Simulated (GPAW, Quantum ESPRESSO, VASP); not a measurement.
CrAs (P6_3/mmc, 4 atoms in the cell) computed with different codes at matched settings

Self-consistent single point.

```yaml
crystal:
  lattice:
    - [3.60838, 0.00000, 0.00000]
    - [-1.80419, 3.12495, 0.00000]
    - [0.00000, 0.00000, 5.93228]
  atoms:
    - { symbol: Cr, position: [0.00000, 0.00000, 0.00000] }
    - { symbol: Cr, position: [0.00000, 0.00000, 0.50000] }
    - { symbol: As, position: [0.33333, 0.66667, 0.25000] }
    - { symbol: As, position: [0.66667, 0.33333, 0.75000] }
```
(The runs started spin-polarised and ended ferromagnetic.)

Shared settings, as Quantum ESPRESSO writes them: occupations = smearing; smearing = gauss; degauss = 0.0036749 Ry; nspin = 2; K_POINTS = automatic 6 6 3 0 0 0. Potentials and cutoffs stand in the table.

```
code                                                              model  pressure (GPa)  size of the net moment (μB/atom)  cutoff
----------------  -----------------------------------------------------  --------------  --------------------------------  ------
VASP                         PBEsol, VASP's PBE PAW potentials (set 64)               –                              1.33  300 eV
GPAW              PBEsol, GPAW PAW datasets PBEsol (made by gpaw-setup)           -7.14                              1.33  850 eV
Quantum ESPRESSO   PBEsol, GBRV 1.5 ultrasoft (PBESOL) pseudopotentials           -7.16                              1.33   50 Ry
```

A dash marks a value that a program does not give, or that is left out as unsure.

The magnetic order is the one reached from the spin-polarised start; others were not searched systematically.

The spread over the programs that give each value: pressure within 0.02 GPa; size of the net moment within 0.00 μB/atom.

On the base mesh (7 7 4 0 0 0) the same programs gave: Quantum ESPRESSO pressure -6.36 GPa; GPAW pressure -6.31 GPa.

The values differ from the base mesh's, so the mesh still matters here: the table compares the programs at equal settings.

VASP's run is marked for a possible Pulay error in its stress at this cutoff; no cutoff test was made.

The starting cell comes from a database of computed structures (which also holds hypothetical and non-ambient phases and stackings), without a prior relaxation at this level. Its lattice was rescaled by a random factor within 2.5 % of one.

Left out of this page: the unnamed code and SIESTA (not drawn, or without a comparable value).
